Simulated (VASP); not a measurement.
# SnAs (GaSe sheet) in VASP: further runs

One slab, SnAs (GaSe sheet), is run at these levels: LDA; tasks: density of states, electric field gradients.

Program: VASP 6.6.1. These are calculated values, not measurements. Logs are shortened: lines on timing, memory, paths and dates and some standing lists are left out, and cuts for length are marked.

### Step 1. The slab as given

The cell holds a slab with vacuum, 4 atoms: a = 3.986 Å, b = 3.986 Å, c = 21.261 Å, α = 90.00°, β = 90.00°, γ = 120.00°.

### Step 2. Density of states, LDA

POSCAR

```
SnAs
1.0
    3.9858449601      0.0000000000      0.0000000000
   -1.9929224800      3.4518429910      0.0000000000
    0.0000000000      0.0000000000     21.2609000000
Sn As
2 2
Direct
    0.3333333333      0.6666666667      0.5659224626
    0.3333333333      0.6666666667      0.4340775374
    0.6666666667      0.3333333333      0.6237233328
    0.6666666667      0.3333333333      0.3762766672
```

INCAR.step1

```
SYSTEM = SnAs
ALGO     = Fast           ! electronic algorithm
DIPOL    = 0.5 0.5 0.500
EDIFF    = 1E-6           ! SCF threshold, eV
ENCUT    = 520            ! plane-wave cutoff, eV
IDIPOL   = 3            
ISIF     = 2              ! what is computed and relaxed
ISMEAR   = -1             ! smearing method
LASPH    = .TRUE.         ! aspherical terms in the spheres
LCHARG   = .TRUE.         ! write CHGCAR
LDIPOL   = .TRUE.       
LREAL    = .FALSE.        ! projectors in reciprocal space
LWAVE    = .FALSE.        ! write WAVECAR
NBANDS   = 27             ! bands
NELM     = 100            ! most SCF steps
PREC     = Accurate       ! precision mode
SIGMA    = 0.02           ! smearing width, eV
```

KPOINTS.step1

```
k-points
0
G
  12 12 1
  0 0 0
```

INCAR.step2

```
SYSTEM = SnAs
ALGO     = Fast           ! electronic algorithm
DIPOL    = 0.5 0.5 0.500
EDIFF    = 1E-6           ! SCF threshold, eV
ENCUT    = 520            ! plane-wave cutoff, eV
ICHARG   = 11             ! starting density
IDIPOL   = 3            
ISIF     = 2              ! what is computed and relaxed
ISMEAR   = -5             ! smearing method
LASPH    = .TRUE.         ! aspherical terms in the spheres
LCHARG   = .FALSE.        ! write CHGCAR
LDIPOL   = .TRUE.       
LORBIT   = 11             ! projections on sites
LREAL    = .FALSE.        ! projectors in reciprocal space
LWAVE    = .FALSE.        ! write WAVECAR
NBANDS   = 27             ! bands
NEDOS    = 1001           ! points of the DOS
NELM     = 100            ! most SCF steps
PREC     = Accurate       ! precision mode
SIGMA    = 0.02           ! smearing width, eV
```

KPOINTS.step2

```
k-points
0
G
  18 18 1
  0 0 0
```

Potentials or basis: VASP PAW LDA potentials, release 64 (Sn_d, As).

Started as:

```bash
cat potpaw_LDA.64/Sn_d/POTCAR potpaw_LDA.64/As/POTCAR > POTCAR
cp INCAR.step1 INCAR
cp KPOINTS.step1 KPOINTS
mpirun -np 1 vasp_std > vasp.out
cp INCAR.step2 INCAR
cp KPOINTS.step2 KPOINTS
mpirun -np 1 vasp_std > vasp.out
```

OUTCAR:

```text
SYSTEM = SnAs
   EDIFF = 1E-6
   ENCUT = 520
   ICHARG = 11
   ISIF = 2
   ISMEAR = -5
   LASPH = .TRUE.
   LORBIT = 11
   LREAL = .FALSE.
   NELM = 100
   PREC = Accurate

 ion  position               nearest neighbor table
   1  0.333  0.667  0.566-   3 2.61   3 2.61   3 2.61   2 2.80
   2  0.333  0.667  0.434-   4 2.61   4 2.61   4 2.61   1 2.80
   3  0.667  0.333  0.624-   1 2.61   1 2.61   1 2.61
   4  0.667  0.333  0.376-   2 2.61   2 2.61   2 2.61

  LATTYP: Found a hexagonal cell.
 ALAT       =     3.9858449601
 C/A-ratio  =     5.3341011035

  Lattice vectors:

 A1 = (   3.9858449601,   0.0000000000,   0.0000000000)
 A2 = (  -1.9929224800,   3.4518429910,   0.0000000000)
 A3 = (   0.0000000000,   0.0000000000,  21.2609000000)

Analysis of symmetry for initial positions (statically):
=====================================================================
 Subroutine PRICEL returns:
 Original cell was already a primitive cell.

 Routine SETGRP: Setting up the symmetry group for a
 hexagonal supercell.

 Subroutine GETGRP returns: Found 12 space group operations
 (whereof 12 operations were pure point group operations)
 out of a pool of 24 trial point group operations.

The static configuration has the point symmetry D_3h.

Analysis of symmetry for dynamics (positions and initial velocities):
=====================================================================
 Subroutine PRICEL returns:
 Original cell was already a primitive cell.

 Routine SETGRP: Setting up the symmetry group for a
 hexagonal supercell.

 Subroutine GETGRP returns: Found 12 space group operations
 (whereof 12 operations were pure point group operations)
 out of a pool of 24 trial point group operations.

The dynamic configuration has the point symmetry D_3h.

 Subroutine INISYM returns: Found 12 space group operations
 (whereof 12 operations are pure point group operations),
 and found     1 'primitive' translations

----------------------------------------------------------------------------------------

                                     Primitive cell

  volume of cell :     292.5183

  direct lattice vectors                    reciprocal lattice vectors
     3.985844960  0.000000000  0.000000000     0.250887832  0.144850157  0.000000000
    -1.992922480  3.451842991  0.000000000     0.000000000  0.289700314  0.000000000
[... 107 lines left out ...]
   EFERMI_NEDOS =   21; number of points for ismear=-14 and -15
   IALGO  =     68    algorithm
   IMIX   =      4    mixing-type and parameters
     AMIX     =   0.40;   BMIX     =  1.00
     AMIX_MAG =   1.60;   BMIX_MAG =  1.00
  volume/ion in A,a.u.               =      73.13       493.50
  Fermi-wavevector in a.u.,A,eV,Ry     =   0.829122  1.566813  9.353229  0.687443
  Thomas-Fermi vector in A             =   1.941615
   LORBIT       =     11    0 simple, 1 ext, 2 COOP (PROOUT), +10 PAW based schemes
   GGA     = CA    functional components
   LHFCALC =     F    Hartree Fock is set to
   AEXX    =    0.0000 exact exchange contribution
   IVDW    =     0    specifies the selected vdW correction
   LEPSILON=     F    determine dielectric tensor
   LRPA    =     F    only Hartree local field effects (RPA)
 non-spin polarized calculation
 RMM-DIIS sequential band-by-band and
 Fermi weights with tetrahedron method with Bloechl corrections
  energy-cutoff  :      520.00
  volume of cell :      292.52
 maximum number of plane-waves:      7957
 NGX is ok and might be reduce to    30

 number of electron      38.0000000 magnetization

 dipolmoment           0.000000      0.000000     -0.000000 electrons x Angstroem

 Free energy of the ion-electron system (eV)
  ---------------------------------------------------
  ext. energy  EPLUGINS =         0.00000000
  ---------------------------------------------------
  free energy    TOTEN  =       -19.47985770 eV

  energy without entropy =      -19.47985770  energy(sigma->0) =      -19.47985770

 E-fermi :  -1.7250     XC(G=0):  -4.1900

 val. band max:       -1.7333902035   @ k =   0.0000   0.0000   0.0000
 cond. band min:      -0.4591264928   @ k =   0.5000  -0.0000   0.0000
 fundamental gap:      1.2742637107
 Fermi energy:        -1.7250141990

 k-point     1 :       0.0000    0.0000    0.0000
  band No.  band energies     occupation
      1     -22.8585      2.00000
      2     -22.7371      2.00000
      3     -22.7371      2.00000
      4     -22.6766      2.00000
      5     -22.6766      2.00000
      6     -22.6715      2.00000
[... 709 lines left out ...]
     26       4.7013      0.00000
     27       5.1351      0.00000

 [... further k-points ...]

------------------------ aborting loop because EDIFF is reached ----------------------------------------

 vacuum level on the upper side and lower side of the slab       (xc-potential included)        -0.086        -0.086

  FORCE on cell =-STRESS in cart. coord.  units (eV):
  Direction    XX          YY          ZZ          XY          YZ          ZX
  --------------------------------------------------------------------------------------
  -------------------------------------------------------------------------------------
  Total        0.1243643      0.1243643      0.1250358      0.0000000      0.0000000      0.0000000
  in kB        0.6811663      0.6811663      0.6848444      0.0000000      0.0000000      0.0000000
  external PRESSURE =       0.6823923 kB  Pullay stress =       0.0000000 kB

 VOLUME and BASIS-vectors are now :
 -----------------------------------------------------------------------------
  energy-cutoff  :      520.00
  volume of cell :      292.52
      direct lattice vectors                 reciprocal lattice vectors
     3.985844960  0.000000000  0.000000000     0.250887832  0.144850157  0.000000000
    -1.992922480  3.451842991  0.000000000     0.000000000  0.289700314  0.000000000
     0.000000000  0.000000000 21.260900000     0.000000000  0.000000000  0.047034697

 POSITION                                       TOTAL-FORCE (eV/Angst)
 -----------------------------------------------------------------------------------
     -0.00000      2.30123     12.03202         0.000000     -0.000000     -0.022795
     -0.00000      2.30123      9.22888        -0.000000     -0.000000      0.022795
      1.99292      1.15061     13.26092        -0.000000      0.000000      0.034963
      1.99292      1.15061      7.99998        -0.000000      0.000000     -0.034963
 -----------------------------------------------------------------------------------
    total drift:                                0.009398     -0.005426     -0.000000

  FREE ENERGIE OF THE ION-ELECTRON SYSTEM (eV)
  ---------------------------------------------------
  free  energy   TOTEN  =       -19.4798576957 eV

  energy  without entropy=      -19.4798576957  energy(sigma->0) =      -19.47985770

 vacuum level on the upper side and lower side of the slab         3.777         3.777

 total charge

# of ion       s       p       d       tot
------------------------------------------
    1        1.153   1.213  10.011  12.377
    2        1.153   1.213  10.011  12.377
    3        1.286   1.457   0.028   2.770
    4        1.286   1.457   0.028   2.770
--------------------------------------------------
tot          4.878   5.340  20.077  30.294
```

It took 3.8 min on 1 thread of Intel Xeon 6975P-C (Granite Rapids), shared host; peak memory 0.42 GiB.

Results:

```yaml
Valence_electrons_inside_the_program's_atomic_spheres: Sn 12.38; As 2.77
```

States per cell in windows of 0.5 eV (zero at the valence-band top; states under -8 eV left out):
| from (eV) | total | As3_p | As4_p | Sn1_p | Sn2_p | Sn1_s | Sn2_s |
| --- | --- | --- | --- | --- | --- | --- | --- |
| -8.0 | 0.49 | 0.01 | 0.01 | 0.00 | 0.00 | 0.13 | 0.13 |
| -7.5 | 0.59 | 0.01 | 0.01 | 0.01 | 0.01 | 0.14 | 0.14 |
| -7.0 | 0.62 | 0.01 | 0.01 | 0.02 | 0.02 | 0.12 | 0.12 |
| -6.5 | 1.13 | 0.05 | 0.05 | 0.04 | 0.04 | 0.23 | 0.23 |
| -6.0 | 0.34 | 0.02 | 0.02 | 0.01 | 0.01 | 0.07 | 0.07 |
| -5.5 | 0.25 | 0.01 | 0.01 | 0.01 | 0.01 | 0.05 | 0.05 |
| -5.0 | 0.21 | 0.01 | 0.01 | 0.00 | 0.00 | 0.04 | 0.04 |
| -4.5 | 0.22 | 0.01 | 0.01 | 0.00 | 0.00 | 0.04 | 0.04 |
| -4.0 | 0.37 | 0.03 | 0.03 | 0.02 | 0.02 | 0.04 | 0.04 |
| -3.5 | 1.50 | 0.13 | 0.13 | 0.19 | 0.19 | 0.01 | 0.01 |
| -3.0 | 0.93 | 0.10 | 0.10 | 0.12 | 0.12 | 0.01 | 0.01 |
| -2.5 | 1.02 | 0.12 | 0.12 | 0.12 | 0.12 | 0.01 | 0.01 |
| -2.0 | 1.89 | 0.25 | 0.25 | 0.17 | 0.17 | 0.02 | 0.02 |
| -1.5 | 2.50 | 0.36 | 0.36 | 0.22 | 0.22 | 0.01 | 0.01 |
| -1.0 | 1.05 | 0.16 | 0.16 | 0.11 | 0.11 | 0.00 | 0.00 |
| -0.5 | 0.99 | 0.15 | 0.15 | 0.10 | 0.10 | 0.00 | 0.00 |
| 0.0 | 0.00 | 0.00 | 0.00 | 0.00 | 0.00 | 0.00 | 0.00 |
| 0.5 | 0.00 | 0.00 | 0.00 | 0.00 | 0.00 | 0.00 | 0.00 |
| 1.0 | 0.15 | 0.02 | 0.02 | 0.00 | 0.00 | 0.02 | 0.02 |
| 1.5 | 1.41 | 0.14 | 0.14 | 0.06 | 0.06 | 0.11 | 0.11 |
| 2.0 | 1.99 | 0.21 | 0.21 | 0.09 | 0.09 | 0.10 | 0.10 |
| 2.5 | 0.44 | 0.05 | 0.05 | 0.02 | 0.02 | 0.02 | 0.02 |
| 3.0 | 1.26 | 0.07 | 0.07 | 0.13 | 0.13 | 0.01 | 0.01 |
| 3.5 | 1.80 | 0.12 | 0.12 | 0.18 | 0.18 | 0.02 | 0.02 |
| 4.0 | 2.39 | 0.17 | 0.17 | 0.24 | 0.24 | 0.03 | 0.03 |
| 4.5 | 0.83 | 0.05 | 0.05 | 0.10 | 0.10 | 0.02 | 0.02 |
| 5.0 | 1.22 | 0.05 | 0.05 | 0.13 | 0.13 | 0.01 | 0.01 |
| 5.5 | 1.39 | 0.05 | 0.05 | 0.11 | 0.11 | 0.00 | 0.00 |
| 6.0 | 1.89 | 0.06 | 0.06 | 0.15 | 0.15 | 0.00 | 0.00 |
| 6.5 | 0.90 | 0.02 | 0.02 | 0.06 | 0.06 | 0.00 | 0.00 |
| 7.0 | 0.35 | 0.02 | 0.02 | 0.03 | 0.03 | 0.00 | 0.00 |
| 7.5 | 0.00 | 0.00 | 0.00 | 0.00 | 0.00 | 0.00 | 0.00 |

(Continued in part 2 of 2.)
